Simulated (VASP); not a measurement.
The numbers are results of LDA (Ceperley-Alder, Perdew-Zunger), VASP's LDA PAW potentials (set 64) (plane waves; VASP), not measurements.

VASP ran on this input.

### KPOINTS
```
Automatic
0
gamma
7 7 7
```

**POSCAR**
```
ZnSe
1.0
  0.0000000000   2.8408779911   2.8408779911
  2.8408779911   0.0000000000   2.8408779911
  2.8408779911   2.8408779911   0.0000000000
Zn Se
1 1
Cart
  0.0000000000   0.0000000000   0.0000000000
  1.4204389956   1.4204389956   1.4204389956
```

**INCAR**
```
! general
SYSTEM  = ZnSe
PREC    = Accurate
ENCUT   = 400
LREAL   = .False.
LASPH   = .True.

! electronic loop
EDIFF   = 1E-8
NELM    = 100
ALGO    = Normal
LMAXMIX = 4

! smearing
ISMEAR  = 0
SIGMA   = 0.05

! ions
IBRION  = 1
NSW     = 30
ISIF    = 2
EDIFFG  = -0.001

! output
LWAVE   = .False.
LCHARG  = .False.
```

POTCAR, in this order: Zn Se (LDA.64 set). Program: vasp_std.

Output

File OSZICAR:
```
       N       E                     dE             d eps       ncg     rms          rms(c)
DAV:   1     0.771900574752E+02    0.77190E+02   -0.77251E+03   520   0.130E+03
DAV:   2    -0.298248049187E+01   -0.80173E+02   -0.77147E+02   580   0.251E+02
DAV:   3    -0.760461117416E+01   -0.46221E+01   -0.46022E+01   640   0.638E+01
DAV:   4    -0.764768046376E+01   -0.43069E-01   -0.43058E-01   575   0.664E+00
DAV:   5    -0.764793243323E+01   -0.25197E-03   -0.25197E-03   600   0.472E-01    0.492E+00
DAV:   6    -0.736941711234E+01    0.27852E+00   -0.71744E-01   723   0.298E+01    0.372E+00
DAV:   7    -0.734554641454E+01    0.23871E-01   -0.18126E-01   565   0.456E+00    0.153E+00
DAV:   8    -0.734148053981E+01    0.40659E-02   -0.31767E-03   758   0.699E-01    0.419E-01
DAV:   9    -0.734092412102E+01    0.55642E-03   -0.90687E-04   605   0.297E-01    0.612E-02
DAV:  10    -0.734093867710E+01   -0.14556E-04   -0.80908E-05   575   0.106E-01    0.160E-02
DAV:  11    -0.734093754827E+01    0.11288E-05   -0.69202E-06   726   0.551E-02    0.359E-03
DAV:  12    -0.734093761361E+01   -0.65342E-07   -0.16380E-06   560   0.105E-02    0.197E-03
DAV:  13    -0.734093760907E+01    0.45388E-08   -0.69828E-08   583   0.317E-03
   1 F= -.73409376E+01 E0= -.73409376E+01  d E =-.734094E+01
```

OUTCAR:
```
------------------------ aborting loop because EDIFF is reached ----------------------------------------
  FORCE on cell =-STRESS in cart. coord.  units (eV):
  Direction    XX          YY          ZZ          XY          YZ          ZX
  --------------------------------------------------------------------------------------
  Total       -1.0712832     -1.0712832     -1.0712832      0.0000000      0.0000000      0.0000000
  in kB      -37.4306292    -37.4306292    -37.4306292      0.0000000      0.0000000      0.0000000
  external PRESSURE =     -37.4306292 kB  Pullay stress =       0.0000000 kB
  volume of cell :       45.86
      direct lattice vectors                 reciprocal lattice vectors
     0.000000000  2.840877991  2.840877991    -0.176001927  0.176001927  0.176001927
     2.840877991  0.000000000  2.840877991     0.176001927 -0.176001927  0.176001927
     2.840877991  2.840877991  0.000000000     0.176001927  0.176001927 -0.176001927
  FREE ENERGIE OF THE ION-ELECTRON SYSTEM (eV)
  ---------------------------------------------------
  free  energy   TOTEN  =        -7.3409376091 eV

  energy  without entropy=       -7.3409376091  energy(sigma->0) =       -7.34093761

 reached required accuracy - stopping structural energy minimisation
```
(Selected blocks of OUTCAR.)

**OUTCAR**
```
 val. band max:        1.4436405390   @ k =   0.0000   0.0000   0.0000

 cond. band min:       2.4802732715   @ k =   0.0000   0.0000   0.0000


 Fermi energy:         1.6508503450

 k-point     1 :       0.0000    0.0000    0.0000
  band No.  band energies     occupation
      1     -11.7992      2.00000
      2      -5.2043      2.00000
      3      -5.2043      2.00000
      4      -5.2043      2.00000
      5      -4.8514      2.00000
      6      -4.8514      2.00000
      7       1.4436      2.00000
      8       1.4436      2.00000
      9       1.4436      2.00000
     10       2.4803      0.00000
     11       7.1453      0.00000
     12       7.1453      0.00000
     13       7.1453      0.00000

 k-point     2 :       0.1429    0.0000    0.0000
  band No.  band energies     occupation
      1     -11.6701      2.00000
      2      -5.1931      2.00000
      3      -5.1847      2.00000
      4      -5.1847      2.00000
      5      -4.8528      2.00000
      6      -4.8528      2.00000
      7      -0.1823      2.00000
      8       1.2506      2.00000
      9       1.2506      2.00000
     10       3.6564      0.00000
     11       7.0885      0.00000
     12       7.4606      0.00000
     13       7.4606      0.00000

 k-point     3 :       0.2857    0.0000    0.0000
  band No.  band energies     occupation
      1     -11.3526      2.00000
      2      -5.1459      2.00000
      3      -5.1459      2.00000
      4      -5.1027      2.00000
      5      -4.8489      2.00000
      6      -4.8489      2.00000
      7      -2.1049      2.00000
      8       0.8758      2.00000
      9       0.8758      2.00000
     10       3.9878      0.00000
     11       7.8153      0.00000
     12       7.8153      0.00000
     13       8.2374      0.00000

 k-point     4 :       0.4286    0.0000    0.0000
  band No.  band energies     occupation
      1     -11.0630      2.00000
      2      -5.1227      2.00000
      3      -5.1227      2.00000
...
```

The compound is ZnSe in the zinc blende structure. This cell is one point of a volume scan, at 1.06 of the reference volume. The start is the result of an earlier pass.
